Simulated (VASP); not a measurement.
VASP ran on this input.

**INCAR**
```
ALGO = Normal
EDIFF = 1E-8
ENCUT = 500
GGA = PE
ISMEAR = 0
LASPH = .TRUE.
LCHARG = .FALSE.
LREAL = .FALSE.
LWAVE = .TRUE.
NELM = 100
PREC = Normal
SIGMA = 0.01
SYSTEM = CaTe
```

### POSCAR
```
CaTe
3.180
  0.0000000000   1.0000000000   1.0000000000
  1.0000000000   0.0000000000   1.0000000000
  1.0000000000   1.0000000000   0.0000000000
Ca Te
1 1
Cartesian
  0.0000000000   0.0000000000   0.0000000000
  1.0000000000   1.0000000000   1.0000000000
```

### KPOINTS
```
Automatic mesh
0
Gamma
4 4 4
0 0 0
```

POTCAR, in this order: Ca_sv_GW Te_GW (PBE.64 set). Program: vasp_std.

Question: Write an equivalent input for Quantum ESPRESSO's pw.x.

Answer: One equivalent input (not run):
```
&CONTROL
  calculation = 'scf'
  pseudo_dir = './pseudo'
  outdir = './out'
  tprnfor = .true.
  tstress = .true.
/
&SYSTEM
  ibrav = 0
  nat = 2
  ntyp = 2
  ecutwfc = 82.3
  occupations = 'smearing'
  smearing = 'gaussian'
  degauss = 0.000735
  input_dft = 'pbe'
/
&ELECTRONS
  conv_thr = 7.3e-10
  electron_maxstep = 100
/
ATOMIC_SPECIES
  Ca 40.078 Ca.upf
  Te 127.600 Te.upf
CELL_PARAMETERS angstrom
     0.0000000    3.1800000    3.1800000
     3.1800000    0.0000000    3.1800000
     3.1800000    3.1800000    0.0000000
ATOMIC_POSITIONS crystal
  Ca   0.0000000  0.0000000  0.0000000
  Te   0.5000000  0.5000000  0.5000000
K_POINTS automatic
  4 4 4 0 0 0
```
The two are equivalent in intent, not identical: the potentials are each code's own (VASP's PAW set, PseudoDojo norm-conserving files in pw.x), so ENCUT and ecutwfc are chosen apart and not converted; conv_thr bounds pw.x's estimated SCF error, while EDIFF bounds the energy change between steps.

The compound is CaTe in the rock salt structure. The cell was not relaxed at this level. The k-mesh is coarse (spacing up to 0.43 per Å, 2π included), so the numbers may not be converged in it.
